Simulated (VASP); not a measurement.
Data:

```yaml
crystal:
  lattice:
    - [0.00000, 2.23890, 2.23890]
    - [2.23890, 0.00000, 2.23890]
    - [2.23890, 2.23890, 0.00000]
  atoms:
    - { symbol: Nb, position: [0.00000, 0.00000, 0.00000] }
    - { symbol: N, position: [0.50000, 0.50000, 0.50000] }
```

Level of theory: PBE GGA, VASP's PBE PAW potentials (set 64) (plane waves; VASP 6.6.1). Settings: 520 eV cut-off, KSPACING 0.6 per Å, first-order Methfessel-Paxton smearing of 0.10 eV, potentials Nb_sv N.

Give the stress tensor in GPa (positive for a compressed cell).

```
-11.93    0.00    0.00
  0.00  -11.93    0.00
  0.00    0.00  -11.93
```
The pressure is its mean diagonal, -11.93 GPa.

The compound is NbN in the rock salt structure, the cubic δ form, which competes with hexagonal ones. The cell was not relaxed at this level. The run is one of a series of settings (KGAMMA = .TRUE., KSPACING = 0.6, KPOINTS file removed against the base run), some of them coarse on purpose. VASP warned that the highest band is occupied, so more bands are needed.
